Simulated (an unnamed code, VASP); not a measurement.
# SnSeS: VASP beside the unnamed code, part 2 of 2

One calculation is typed for both programs; each brings its own data sets. How far apart do they land? The cell is taken from a series of runs on this material, whose earlier steps may have relaxed, scaled, displaced or heated it; both programs get it as it stands.

VASP 6.6.1 and the unnamed code.

So far: The structure; VASP: single point, HSE06.

## Step 3: unnamed code: single point, HSE06

Level of this step: the unnamed code beside VASP: Kohn-Sham DFT, plane waves, HSE06 (unnamed code).

The unnamed code runs on its PAW soft_1 files.

The same cell, functional and mesh now go to the unnamed code, which takes its cutoff from its data sets.

Input file input.yaml:

```yaml
crystal:
  lattice:
    - [3.7054568177, 0.0, 0.0]
    - [-1.8527284089, 3.2090197368, 0.0]
    - [0.0, 0.0, 41.2]
  atoms:
    - { symbol: Sn, position: [0.0, 0.0, 0.4294143083] }
    - { symbol: S, position: [0.3333333333, 0.6666666667, 0.4645067189] }
    - { symbol: Se, position: [0.6666666667, 0.3333333333, 0.390785177] }
    - { symbol: Sn, position: [0.3333333333, 0.6666666667, 0.5742554856] }
    - { symbol: S, position: [0.6666666667, 0.3333333333, 0.609214823] }
    - { symbol: Se, position: [0.0, 0.0, 0.535558718] }
  periodic: [true, true, false]
kpoints:
  mp_grid: { grid: [6, 6, 1] }
  band_path:
    path:
      - [0.0, 0.0, 0.0]
      - [0.5, 0.0, 0.0]
      - [0.3333333333, 0.3333333333, 0.0]
      - [0.05, 0.0, 0.0]
    npoints: 1
hamiltonian:
  xc: hse06
  pseudopotentials: { kind: paw, paw: { folder: soft_1 } }
scf:
  occupations: { method: fixed }
  n_extra_bands: 6
output:
  eigenvalues: true
  write_density: true
  write_potential: true
  elf: true
  volumetric_format: npy
```

Run with:

```console
dft run input.yaml --threads 4 --pin off --max-ram 17510MiB --backend cpu --events-out ev --progress --plain --runs-dir out
```

Numbers of over 12 decimals in the logs are rounded to 6 here.

What it wrote:

```text
scf.n_extra_bands = 6 over 36 filled bands (N_el = 72.0): the run solves 42 bands
Engine: dft, aarch64-unknown-linux-gnu
Pseudopotentials: kind: paw
Pseudopotential: Sn, paw, valence charge 14, recommended cutoff 420 eV (normal), soft_1/Sn.paw
Pseudopotential: S, paw, valence charge 6, recommended cutoff 420 eV (normal), soft_1/S.paw
Pseudopotential: Se, paw, valence charge 16, recommended cutoff 420 eV (normal), soft_1/Se.paw
Functional definition: HSE06
  parameter a = 0.25
  parameter omega = 0.11/bohr
  exchange = pbe_x - a*pbe_x_sr(omega) + a*exact_x_sr(omega)
  correlation = pbe_c
davidson cushion auto → on  (no smearing: the cushion is to keep the highest requested band from converging to the state above it; pin scf.eigensolver.cushion to override)
Crystal: 6 atoms, lattice volume = 489.904 Å³
Basis set: ecut = 420 eV, 9605 PW (Γ)
Bands: 42, of which v1, the nominal top of the filled ones, is band 36 counted from 1 (35 counted from 0)
Symmetry: 6 space group operations
Space group: P3m1 (ITA 156), of the structure as read, at distance tolerance 7.9e-5 Å
k-points: 7 of 36 (time reversal used)
Non-local potential: Sn, projectors of the file, l = 0: 2, l = 1: 2, l = 2: 2, l = 3: 1
Non-local potential: S, projectors of the file, l = 0: 2, l = 1: 2, l = 2: 1
Non-local potential: Se, projectors of the file, l = 0: 2, l = 1: 2, l = 2: 3, l = 3: 1
PAW form: soft (Blöchl's): semilocal exchange-correlation on the pseudo side does not see the compensation charge
PAW frozen core: Sn, regenerated for the run's functional, and the local potential with it (the file was generated under x = pbe(κ = 0.804, μ = 0.219515), c = pbe(β = 0.066725))
PAW frozen core: S, regenerated for the run's functional, and the local potential with it (the file was generated under x = pbe(κ = 0.804, μ = 0.219515), c = pbe(β = 0.066725))
PAW frozen core: Se, regenerated for the run's functional, and the local potential with it (the file was generated under x = pbe(κ = 0.804, μ = 0.219515), c = pbe(β = 0.066725))
PAW one-centre angular grid: Sn, 590 points (default); XC on 64 Gauss nodes
PAW one-centre angular grid: S, 110 points (default); XC on 64 Gauss nodes
PAW one-centre angular grid: Se, 590 points (default); XC on 64 Gauss nodes
Initial density: superposition of atomic densities (neutral atoms: chi_scale 0, normalization atom)
Initial wavefunctions: pseudopotential atomic-orbital guess
Functional: x = pbe(κ = 0.804, μ = 0.219515), c = pbe(β = 0.066725), warm-up for x = pbe(κ = 0.804, μ = 0.219515) + 0.25 (exact − pbe) at short range (hse, ω = 0.207870 Å⁻¹), c = pbe(β = 0.066725); HSE06 as pw.x's `hse` composes it (authors' and Libxc's form: `xc: wpbeh`)
iter 1 solved again at ethr=4.27e-3 eV; its pass at ethr=1.00e-1 eV (dr2=3.08e0 eV) is discarded
SCF iter   1: F=—  HF=-24793.535756 eV  |F-HF|=—  |Δ(HF+E_count)|=         —  Δρ=1.96e-2  dr2=2.90e0  ethr=4.27e-3  ⟨swp⟩=6.1  Hψ=1678  notcnv=0
preconditioner: auto → none  [insulator: Δε(μ)=1.037 eV  Ē_g=15.087 eV  n_scr=54 (ndim 8)  ℏωp=12.1 eV  f_vac=0.693]
SCF iter   2: F=—  HF=-24793.044067 eV  |F-HF|=—  |Δ(HF+E_count)|=   4.92e-1  Δρ=1.05e-2  dr2=2.33e0  ethr=4.02e-3  ⟨swp⟩=5.3  Hψ=826  notcnv=0  defer=2
SCF iter   3: F=—  HF=-24793.885460 eV  |F-HF|=—  |Δ(HF+E_count)|=   8.41e-1  Δρ=1.71e-2  dr2=7.05e1  ethr=3.23e-3  ⟨swp⟩=6.0  Hψ=793  notcnv=0  defer=7  recentre
SCF iter   4: F=—  HF=-24792.846530 eV  |F-HF|=—  |Δ(HF+E_count)|=    1.04e0  Δρ=6.44e-3  dr2=2.80e0  ethr=3.23e-3  ⟨swp⟩=4.3  Hψ=724  notcnv=0  defer=8
iter 5 solved again at ethr=2.98e-4 eV; its pass at ethr=3.23e-3 eV (dr2=2.14e-1 eV) is discarded
SCF iter   5: F=—  HF=-24792.783309 eV  |F-HF|=—  |Δ(HF+E_count)|=   6.32e-2  Δρ=4.40e-3  dr2=2.17e-1  ethr=2.98e-4  ⟨swp⟩=3.0  Hψ=1319  notcnv=0  defer=1
SCF iter   6: F=—  HF=-24792.775750 eV  |F-HF|=—  |Δ(HF+E_count)|=   7.56e-3  Δρ=1.79e-3  dr2=6.87e-2  ethr=2.98e-4  ⟨swp⟩=2.7  Hψ=659  notcnv=0
SCF iter   7: F=—  HF=-24792.771954 eV  |F-HF|=—  |Δ(HF+E_count)|=   3.80e-3  Δρ=1.00e-3  dr2=4.11e-2  ethr=9.54e-5  ⟨swp⟩=3.7  Hψ=678  notcnv=0
SCF iter   8: F=—  HF=-24792.767511 eV  |F-HF|=—  |Δ(HF+E_count)|=   4.44e-3  Δρ=5.72e-4  dr2=7.57e-3  ethr=5.71e-5  ⟨swp⟩=3.6  Hψ=682  notcnv=0
[...]
Exchange kernel: α = 0.2500, screened, ω = 0.2079 Å⁻¹, Wigner–Seitz truncation, v(0) = 1046.4944 eV·Å³, q-mesh 6×6×1, nearest image of the exchange supercell L = 22.23 Å, pair-density grid 18×18×180, without the augmentation charges, whose exchange is taken in its separable form by FFT convolution over the k-point mesh (sized by the pseudopotential files, 24×24×288 at the most), smooth part of the exact exchange by density-matrix convolution
Frozen-core exchange: fock
[...]
preconditioner: auto → none  [insulator: Δε(μ)=1.287 eV  Ē_g=10.635 eV  n_scr=54 (ndim 8)  ℏωp=9.5 eV  f_vac=0.697]
[...]
SCF iter   6: F=—  HF=-24805.193695 eV  |F-HF|=—  |Δ(HF+E_count)|=   1.24e-4  Δρ=1.10e-4  dr2=1.32e-3  ethr=4.23e-7  ⟨swp⟩=4.1  Hψ=756  notcnv=0
SCF iter   7: F=—  HF=-24805.193492 eV  |F-HF|=—  |Δ(HF+E_count)|=   2.03e-4  Δρ=4.85e-5  dr2=5.62e-4  ethr=4.23e-7  ⟨swp⟩=3.6  Hψ=709  notcnv=0
SCF iter   8: F=—  HF=-24805.193386 eV  |F-HF|=—  |Δ(HF+E_count)|=   1.06e-4  Δρ=3.64e-5  dr2=1.13e-4  ethr=4.23e-7  ⟨swp⟩=4.4  Hψ=760  notcnv=0  defer=1
SCF iter   9: F=—  HF=-24805.193881 eV  |F-HF|=—  |Δ(HF+E_count)|=   4.95e-4  Δρ=7.12e-5  dr2=1.21e-4  ethr=6.59e-8  ⟨swp⟩=5.6  Hψ=1031  notcnv=0
SCF iter  10: F=-24805.193860 eV  HF=-24805.193863 eV  |F-HF|=2.48e-6  |Δ(HF+E_count)|=   1.82e-5  Δρ=1.97e-5  dr2=6.04e-6  ethr=6.59e-8  ⟨swp⟩=4.3  Hψ=757  notcnv=0
SCF 2 stopped early in 10 iterations: F = -24805.193860 eV  dr2 = 6.04e-6
hybrid outer 1: dexx = +2.388e-2 eV, tail = 1.79e-4 eV
Exchange kernel: α = 0.2500, screened, ω = 0.2079 Å⁻¹, Wigner–Seitz truncation, v(0) = 1046.4944 eV·Å³, q-mesh 6×6×1, nearest image of the exchange supercell L = 22.23 Å, pair-density grid 18×18×180, without the augmentation charges, whose exchange is taken in its separable form by FFT convolution over the k-point mesh (sized by the pseudopotential files, 24×24×288 at the most), smooth part of the exact exchange by density-matrix convolution
Frozen-core exchange: fock
SCF iter   1: F=—  HF=-24805.193512 eV  |F-HF|=—  |Δ(HF+E_count)|=         —  Δρ=2.99e-5  dr2=8.15e-6  ethr=1.24e-6  ⟨swp⟩=3.6  Hψ=681  notcnv=0
preconditioner: auto → none  [insulator: Δε(μ)=1.294 eV  Ē_g=10.641 eV  n_scr=54 (ndim 8)  ℏωp=9.5 eV  f_vac=0.698]
iter 2 solved again at ethr=7.98e-10 eV; its pass at ethr=9.18e-9 eV (dr2=5.75e-7 eV) is discarded
SCF iter   2: F=—  HF=-24805.193514 eV  |F-HF|=—  |Δ(HF+E_count)|=   1.63e-6  Δρ=1.58e-5  dr2=8.92e-7  ethr=7.98e-10  ⟨swp⟩=2.1  Hψ=1743  notcnv=0
SCF iter   3: F=—  HF=-24805.193516 eV  |F-HF|=—  |Δ(HF+E_count)|=   2.50e-6  Δρ=6.57e-6  dr2=5.15e-7  ethr=7.98e-10  ⟨swp⟩=6.3  Hψ=1042  notcnv=0  defer=1
SCF iter   4: F=-24805.193516 eV  HF=-24805.193516 eV  |F-HF|=2.94e-8  |Δ(HF+E_count)|=   1.15e-7  Δρ=2.26e-6  dr2=2.90e-8  ethr=6.86e-10  ⟨swp⟩=4.0  Hψ=748  notcnv=0
SCF 3 converged in 4 iterations: F = -24805.193516 eV  dr2 = 2.90e-8
hybrid outer 2: dexx = +2.559e-6 eV, tail = 1.75e-7 eV, Δε = 2.85e-3 eV (about 1.50e-4 eV left of the loop's levels)
the search or the solves at the SCF's close seem to have found levels that the self-consistency loop had missed (the run counts 1). By its estimate they hold under 1e-12 electrons; where the run keeps them, the occupations were computed again with them
NSCF: frozen V_eff on 4 k-points
WARN: The output density's exchange-correlation potential varies sharply where the density is thin. Do not read a vacuum level from v_tot or v_xc, or from such a field of the output density. On a cell that repeats whose density bears no net charge and no dipole along the vacuum's axis use v_es (v_loc + v_h of the components); under efield.dipole_correction with no amplitude use v_es + v_field, which holds any externa [...]
hybrid SCF converged: 2 outer / 14 inner (+12 warm-up), last move |dexx| = 2.56e-6 eV, tail = 1.75e-7 eV
Stability not checked: this state was not tested for a lower state beside it, because the functional holds exact exchange (a hybrid, or Hartree-Fock), whose exchange loop this test does not read (fock_operator; see scf.lower_state_search)
Free energy (F): -24805.193516 eV
Frozen-core exchange: fock
Harris-Foulkes:  -24805.193516 eV  (|F-HF|=2.94e-8)
Internal energy: -24805.193516 eV  (E = F + TS)
E sigma→0 (E₀):  -24805.193516 eV
Fermi energy:    -6.557557 eV
--- Per-component energies (eV) ---
  E_band       = -2133.371646
  E_kinetic    = 768.463495
  E_local      = -268532.130607  (includes V_loc(G=0)·N_el)
  E_nonlocal   = -358.094966
  E_hartree    = 133854.487211
  E_xc         = -481.976508
  E_vxc        = -406.952725  (∫ρ·V_xc dr)
  E_exx        = -232.340092  (= α·E_x^exact, valence–valence)
  E_paw        = -14114.177423  (= ΣΔE_a)
  E_vpaw       = -848.933094  (= ΣTr[D̂ρ^β])
  E_aug_tail   = -0.000158  (compensation charges beyond the density's cutoff)
  E_ewald      = 124292.386418
  E_core_change = -1.810887  (= ΣΔE_core)
  E_smearing   = -0.000000  (= −TS)
  E_closure    = 0.000000  (closes the sum)
  Σ components = -24805.193516   (vs F -24805.193516, Δ=0.00e0)
--- Band table (eV; the first three rows and the last of 7) ---
  k-point 0: bands = [... 32 lower, -6.8501, -6.8501, -6.5576, -6.5576, -4.2105, -3.3933, -2.6256, -2.2453, ... 2 higher]
  k-point 1: bands = [... 32 lower, -7.9569, -7.2492, -6.9500, -6.6267, -3.4852, -3.1653, -1.8212, -1.3239, ... 2 higher]
  k-point 2: bands = [... 32 lower, -8.0692, -7.2656, -7.2482, -6.8868, -4.6126, -4.1571, -1.5759, -1.1358, ... 2 higher]
  k-point 6: bands = [... 32 lower, -8.1212, -7.9977, -7.6662, -7.6189, -3.8312, -3.5174, -0.7116, -0.3698, ... 2 higher]
  the weakly bound empty levels are not read free of the cell's end (exact_exchange)
```

Run time: 4.7 min. Hardware: 4 threads of Arm Neoverse V1, shared host; peak memory 8.6 GiB.

In the SCF lines HF is the Harris–Foulkes energy and dr2 the Hartree energy of the density residual, in eV; the loop may stop once dr2 is under the threshold and the program's other checks hold. Hψ counts applications of the Hamiltonian.

## Step 4: Comparison

Known differences besides the potentials themselves: exact exchange at q = 0 is treated differently, which shows on coarse meshes; VASP keeps PBE cores, the unnamed code makes them for the functional; fixed occupations in the unnamed code, narrow Gaussian smearing in VASP; the unnamed code cuts the interaction across the vacuum, VASP repeats the sheet with a dipole correction (LDIPOL); the data sets hold 72 valence electrons in the unnamed code (on its PAW soft_1 files) and 52 in VASP; the cutoff is 420 eV in the unnamed code and 400 eV in VASP; VASP takes a coarser grid for exact exchange (PRECFOCK = Fast). Total energies have different zeros and are not compared.

Compared:

```
              quantity  unnamed  VASP  difference
gap on the k mesh (eV)   1.294  1.300      -0.006
```

A gap on the mesh is an upper bound, since the band edges may lie between its points. Where the cell holds vacuum, a pressure given here is an average over it and none of the material.

## Step 5: Summary of results

* difference in gap on the k mesh (single point, HSE06): -0.0058 eV

The difference in gap on the k mesh is -0.0058 eV (single point, HSE06), within the 0.08 eV picked in this series as the mark of a large difference. The data sets hold unlike numbers of valence electrons (72 in the unnamed code and 52 in VASP), so part of the differences may come from the potentials. How closely two codes agree says nothing of how well the functional describes the real material.

[Lines on the potential files, build, host, timing and source positions are cut from VASP's logs without a mark.]

[Logs are printed without paths, hosts, clocks, repeated set-up lines and the standing remarks that a program may print on its own settings, such as how far it seeks lower states.]

[Hosts, paths, dates, database ids (printed as entryN), source tags and the programs' standing remarks are cut or masked in the printed files.]

[VASP runs that did not converge can be left out without a line of their own.]
